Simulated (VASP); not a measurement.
# Al in VASP: single point with PBEsol

Aim: the single point of Al with PBEsol.

Program: VASP 6.6.1. These are calculated values, not measurements. Logs are shortened: lines on timing, memory, paths and dates and some standing lists are left out, and cuts for length are marked.

## Step 1: The cell of the first run

The cell holds a slab with vacuum, 24 atoms: a = 5.728 Å, b = 8.591 Å, c = 19.075 Å, α = 90.00°, β = 90.00°, γ = 90.00°.

## Step 2: Single point, PBEsol

Contents of INCAR:

```
SYSTEM = Al
PREC = Accurate
ENCUT = 520
EDIFF = 1E-7
ISMEAR = -1
SIGMA = 0.15
LREAL = Auto
LASPH = .True.
NELM = 100
ALGO = Normal
ISIF = 2
LWAVE = .False.
LCHARG = .True.
GGA = PS
LELF = .True.
LVHAR = .True.
NBANDS = 54
```

Contents of KPOINTS:

```
regular mesh
0
Gamma
  2 1 1
  0 0 0
```

Contents of POSCAR:

```
Al
1.0
    5.7275650000      0.0000000000      0.0000000000
    0.0000000000      8.5913470000      0.0000000000
    0.0000000000      0.0000000000     19.0750000000
Al
24
Direct
    0.2500015277      0.1666676948      0.0524246396
    0.7500045831      0.1666676948      0.0524246396
    0.2500015277      0.5000030845      0.0524246396
    0.7500045831      0.5000030845      0.0524246396
    0.2500015277      0.8333384742      0.0524246396
    0.7500045831      0.8333384742      0.0524246396
    0.0132691641     -0.0068557352      0.1602306684
    0.4895972372      0.0055404583      0.1577352556
    0.0019205369      0.3240004158      0.1643093054
    0.4998982988      0.3273526258      0.1555334207
   -0.0101613862      0.6602689893      0.1609384010
    0.5121548162      0.6625852733      0.1474862385
    0.2548901671      0.1636181148      0.2634967235
    0.7441731347      0.1637577903      0.2572005242
    0.2413940304      0.4928796381      0.2480000000
    0.7226805807      0.5265996124      0.2601205767
    0.2474873703      0.8166938200      0.2581074705
    0.7406637899      0.8460954959      0.2618296199
    0.0037013984     -0.0030844989      0.3663538663
    0.5043329932     -0.0057616111      0.3714914810
    0.0183149384      0.3393996308      0.3567601573
    0.5088200658      0.3445327025      0.3626317169
    0.0026363734      0.6550544402      0.3615517693
    0.4963191164      0.6558110154      0.3682883355
```

Potentials or basis: VASP PAW PBE potentials, release 64 (Al).

Command:

```bash
$ cat potpaw_PBE.64/Al/POTCAR > POTCAR
$ mpirun -np 1 vasp_std > vasp.out
```

OUTCAR:

```text
SYSTEM = Al
   PREC = Accurate
   ENCUT = 520
   EDIFF = 1E-7
   ISMEAR = -1
   LREAL = Auto
   LASPH = .True.
   NELM = 100
   ISIF = 2
   GGA = PS

 ion  position               nearest neighbor table
   1  0.250  0.167  0.052-  10 2.80   8 2.80   5 2.86   2 2.86   2 2.86   3 2.86   7 2.88   9 2.90

   2  0.750  0.167  0.052-  10 2.80   8 2.86   6 2.86   1 2.86   1 2.86   4 2.86   9 2.91   7 2.95

   3  0.250  0.500  0.052-  12 2.74  10 2.85   4 2.86   4 2.86   5 2.86   1 2.86  11 2.90   9 2.98

   4  0.750  0.500  0.052-  12 2.66  11 2.84  10 2.85   3 2.86   3 2.86   6 2.86   2 2.86   9 2.99

   5  0.250  0.833  0.052-  12 2.77   7 2.82   8 2.85   1 2.86   6 2.86   6 2.86   3 2.86  11 2.95

   6  0.750  0.833  0.052-  12 2.70   2 2.86   5 2.86   5 2.86   4 2.86  11 2.90   7 2.90   8 2.91
[... 31 lines left out ...]
  22  0.509  0.345  0.363-  24 2.68  16 2.79  21 2.81  13 2.85  14 2.88  21 2.92  15 2.96  20 3.01

  23  0.003  0.655  0.362-  21 2.71  16 2.74  17 2.79  24 2.83  24 2.90  15 2.92  18 2.93  19 2.94

  24  0.496  0.656  0.368-  22 2.68  16 2.68  23 2.83  17 2.89  23 2.90  20 2.91  18 2.96  15 3.06

  LATTYP: Found a simple orthorhombic cell.
 ALAT       =     5.7275650000
 B/A-ratio  =     1.4999999127
 C/A-ratio  =     3.3303856002

  Lattice vectors:

 A1 = (   5.7275650000,   0.0000000000,   0.0000000000)
 A2 = (   0.0000000000,   8.5913470000,   0.0000000000)
 A3 = (   0.0000000000,   0.0000000000,  19.0750000000)

Analysis of symmetry for initial positions (statically):
=====================================================================
 Subroutine PRICEL returns:
 Original cell was already a primitive cell.

 Routine SETGRP: Setting up the symmetry group for a
 simple orthorhombic supercell.

 Subroutine GETGRP returns: Found  1 space group operations
 (whereof  1 operations were pure point group operations)
 out of a pool of  8 trial point group operations.

The static configuration has the point symmetry C_1 .

Analysis of symmetry for dynamics (positions and initial velocities):
=====================================================================
 Subroutine PRICEL returns:
 Original cell was already a primitive cell.

 Routine SETGRP: Setting up the symmetry group for a
 simple orthorhombic supercell.

 Subroutine GETGRP returns: Found  1 space group operations
 (whereof  1 operations were pure point group operations)
 out of a pool of  8 trial point group operations.

The dynamic configuration has the point symmetry C_1 .

 Subroutine INISYM returns: Found  1 space group operations
 (whereof  1 operations are pure point group operations),
 and found     1 'primitive' translations

----------------------------------------------------------------------------------------

                                     Primitive cell

  volume of cell :     938.6330

  direct lattice vectors                    reciprocal lattice vectors
     5.727565000  0.000000000  0.000000000     0.174594265  0.000000000  0.000000000
     0.000000000  8.591347000  0.000000000     0.000000000  0.116396183  0.000000000
     0.000000000  0.000000000 19.075000000     0.000000000  0.000000000  0.052424640

  length of vectors
     5.727565000  8.591347000 19.075000000     0.174594265  0.116396183  0.052424640

  position of ions in fractional coordinates (direct lattice)
     0.250001528  0.166667695  0.052424640
     0.750004583  0.166667695  0.052424640
     0.250001528  0.500003085  0.052424640
     0.750004583  0.500003085  0.052424640
     0.250001528  0.833338474  0.052424640
     0.750004583  0.833338474  0.052424640
[... 16 lines left out ...]
     0.002636373  0.655054440  0.361551769
     0.496319116  0.655811015  0.368288335

  ion indices of the primitive-cell ions
   primitive index   ion index
                 1           1
                 2           2
                 3           3
                 4           4
                 5           5
                 6           6
[... 16 lines left out ...]
                23          23
                24          24

----------------------------------------------------------------------------------------

 KPOINTS: regular mesh

Automatic generation of k-mesh.
 Grid dimensions read from file:
 generate k-points for:    2    1    1

 Generating k-lattice:

  Cartesian coordinates                     Fractional coordinates (reciprocal lattice)
     0.087297132  0.000000000  0.000000000     0.500000000  0.000000000  0.000000000
     0.000000000  0.116396183  0.000000000     0.000000000  1.000000000  0.000000000
     0.000000000  0.000000000  0.052424640     0.000000000  0.000000000  1.000000000

  Length of vectors
     0.087297132  0.116396183  0.052424640

  Shift w.r.t. Gamma in fractional coordinates (k-lattice)
     0.000000000  0.000000000  0.000000000

 Subroutine IBZKPT returns following result:
 ===========================================

 Found      2 irreducible k-points:

 Following reciprocal coordinates:
            Coordinates               Weight
  0.000000  0.000000  0.000000      1.000000
  0.500000  0.000000  0.000000      1.000000
   k-points           NKPTS =      2   k-points in BZ     NKDIM =      2   number of bands    NBANDS=     54
   number of dos      NEDOS =    301   number of ions     NIONS =     24
   total plane-waves  NPLWV = 442368
   dimension x,y,z NGX =    48 NGY =   64 NGZ =  144
   dimension x,y,z NGXF=    96 NGYF=  128 NGZF=  288
   ions per type =              24
   NGX,Y,Z   is equivalent  to a cutoff of  13.93, 12.38, 12.55 a.u.
   NGXF,Y,Z  is equivalent  to a cutoff of  27.86, 24.77, 25.10 a.u.
 SYSTEM =  Al
   PREC   = accura    normal or accurate (medium, high low for compatibility)
   ISTART =      0    job   : 0-new  1-cont  2-samecut
   ICHARG =      2    charge: 1-file 2-atom 10-const
   ISPIN  =      1    spin polarized calculation?
   LNONCOLLINEAR =      F non collinear calculations
   LSORBIT =      F    spin-orbit coupling
   LASPH  =      T    aspherical Exc in radial PAW
   ENCUT  =  520.0 eV  38.22 Ry    6.18 a.u.  10.65 15.97 35.47*2*pi/ulx,y,z
   NELM   =    100;   NELMIN=  2; NELMDL= -5     # of ELM steps
   EDIFF  = 0.1E-06   stopping-criterion for ELM
   LREAL  =      T    real-space projection
   EDIFFG = 0.1E-05   stopping-criterion for IOM
   NSW    =      0    number of steps for IOM
   IBRION =     -1    ionic relax: 0-MD 1-quasi-New 2-CG
   NFREE  =      0    steps in history (QN), initial steepest desc. (CG)
   ISIF   =      2    stress and relaxation
   ISYM   =      2    0-nonsym 1-usesym 2-fastsym
   POTIM  = 0.5000    time-step for ionic-motion
   TEBEG  =    0.0;   TEEND  =   0.0 temperature during run
   PSTRESS=    0.0 pullay stress
   NELECT =      72.0000    total number of electrons
   NUPDOWN=      -1.0000    fix difference up-down
   EMIN   =  10.00;   EMAX   =-10.00  energy-range for DOS
   EFERMI =   0.00;   METHOD = LEGACY
   ISMEAR =    -1;   SIGMA  =   0.15  broadening in eV -4-tet -1-fermi 0-gaus
   EFERMI_NEDOS =   21; number of points for ismear=-14 and -15
   IALGO  =     38    algorithm
   IMIX   =      4    mixing-type and parameters
     AMIX     =   0.40;   BMIX     =  1.00
     AMIX_MAG =   1.60;   BMIX_MAG =  1.00
  volume/ion in A,a.u.               =      39.11       263.93
  Fermi-wavevector in a.u.,A,eV,Ry     =   0.695591  1.314476  6.583129  0.483846
  Thomas-Fermi vector in A             =   1.778405
   LORBIT       =      0    0 simple, 1 ext, 2 COOP (PROOUT), +10 PAW based schemes
   GGA     = PS    functional components
   LHFCALC =     F    Hartree Fock is set to
   AEXX    =    0.0000 exact exchange contribution
   IVDW    =     0    specifies the selected vdW correction
   LEPSILON=     F    determine dielectric tensor
   LRPA    =     F    only Hartree local field effects (RPA)
 non-spin polarized calculation
  energy-cutoff  :      520.00
  volume of cell :      938.63
 maximum number of plane-waves:     25297
 NGX is ok and might be reduce to    48
   NGX = 21   NGY = 31   NGZ = 71

 number of electron      72.0000000 magnetization

 Free energy of the ion-electron system (eV)
  ---------------------------------------------------
  ext. energy  EPLUGINS =         0.00000000
  ---------------------------------------------------
  free energy    TOTEN  =       -90.11726671 eV

  energy without entropy =      -89.54143776  energy(sigma->0) =      -89.82935224

 E-fermi :   0.8405     XC(G=0):  -5.3135

 val. band max:        0.8257142820   @ k =   0.0000   0.0000   0.0000
 cond. band min:       0.9893410561   @ k =   0.0000   0.0000   0.0000
 fundamental gap:      0.1636267740
 Fermi energy:         0.8404852796

 k-point     1 :       0.0000    0.0000    0.0000
  band No.  band energies     occupation
      1      -9.8797      2.00000
      2      -8.2939      2.00000
      3      -7.9722      2.00000
      4      -7.8176      2.00000
      5      -6.3865      2.00000
      6      -6.2825      2.00000
[... 40 lines left out ...]
     47       2.8241      0.00000
     48       2.8511      0.00000

 k-point     2 :       0.5000    0.0000    0.0000
  band No.  band energies     occupation
      1      -8.8030      2.00000
      2      -8.7259      2.00000
      3      -7.2573      2.00000
      4      -7.1216      2.00000
      5      -6.9099      2.00000
      6      -6.8317      2.00000
[... 40 lines left out ...]
     47       2.3214      0.00010
     48       2.3623      0.00008
 [bands above 48 left out]

------------------------ aborting loop because EDIFF is reached ----------------------------------------

  FORCE on cell =-STRESS in cart. coord.  units (eV):
  Direction    XX          YY          ZZ          XY          YZ          ZX
  --------------------------------------------------------------------------------------
  -------------------------------------------------------------------------------------
  Total      -29.0974098     13.4473662      3.9500847      0.3012695      0.8013340     -0.1523241
  in kB      -49.6671317     22.9536620      6.7425031      0.5142447      1.3678180     -0.2600061
  external PRESSURE =      -6.6569889 kB  Pullay stress =       0.0000000 kB

 VOLUME and BASIS-vectors are now :
 -----------------------------------------------------------------------------
  energy-cutoff  :      520.00
  volume of cell :      938.63
      direct lattice vectors                 reciprocal lattice vectors
     5.727565000  0.000000000  0.000000000     0.174594265  0.000000000  0.000000000
     0.000000000  8.591347000  0.000000000     0.000000000  0.116396183  0.000000000
     0.000000000  0.000000000 19.075000000     0.000000000  0.000000000  0.052424640

 POSITION                                       TOTAL-FORCE (eV/Angst)
 -----------------------------------------------------------------------------------
      1.43190      1.43190      1.00000        -0.139252      0.097622     -0.004908
      4.29570      1.43190      1.00000         0.140024     -0.051890      0.095367
      1.43190      4.29570      1.00000        -0.221407     -0.194737      0.071007
      4.29570      4.29570      1.00000         0.289912     -0.338581     -0.151092
      1.43190      7.15950      1.00000        -0.119463      0.002752      0.089903
      4.29570      7.15950      1.00000         0.195648      0.204209      0.005762
[... 16 lines left out ...]
      0.01510      5.62780      6.89660        -0.026512      0.406327      0.052197
      2.84270      5.63430      7.02510        -0.118711      0.581852     -0.009053
 -----------------------------------------------------------------------------------
    total drift:                               -0.005405      0.008748     -0.003797

  FREE ENERGIE OF THE ION-ELECTRON SYSTEM (eV)
  ---------------------------------------------------
  free  energy   TOTEN  =       -90.1172667126 eV

  energy  without entropy=      -89.5414377630  energy(sigma->0) =      -89.82935224
```

It took 8.2 min on 1 thread of Intel Xeon 8259CL, shared host; peak memory 0.78 GiB.

Results:

* Free energy: -90.1173 eV
* Largest force: 1.281 eV/Å

Forces on the atoms (eV/Å):
```
Al  -0.139  0.098 -0.005
Al   0.140 -0.052  0.095
Al  -0.221 -0.195  0.071
Al   0.290 -0.339 -0.151
Al  -0.119  0.003  0.090
Al   0.196  0.204  0.006
Al  -0.421  0.094 -0.484
Al   0.298 -0.457 -0.455
Al  -0.448 -0.007 -1.057
Al   0.175  0.190 -0.344
Al   0.094  0.321 -0.864
Al  -0.499  0.309  0.301
Al   0.032 -0.239  0.345
Al   0.121  0.256  0.798
Al   0.421  0.398  1.143
Al   0.328 -0.917  0.077
Al   0.238  0.326  0.520
Al   0.069 -0.350  0.247
Al  -0.025  0.007 -0.124
Al  -0.059  0.087 -0.217
Al  -0.393 -0.210  0.073
Al   0.069 -0.515 -0.107
Al  -0.027  0.406  0.052
Al  -0.119  0.582 -0.009
```

Levels at points of the mesh, in eV from the Fermi level:
```csv
k point,band 34,band 35,band 36,band 37,band 38,band 39
"(0.00, 0.00, 0.00)",-0.81,-0.73,-0.01,0.15,0.18,0.23
"(0.50, 0.00, 0.00)",-0.44,-0.39,-0.33,0.56,0.63,0.91
```

Caveat: the k points lie up to 0.73 Å⁻¹ apart; the PAW data sets were made with another functional, which shifts forces and pressure a little.
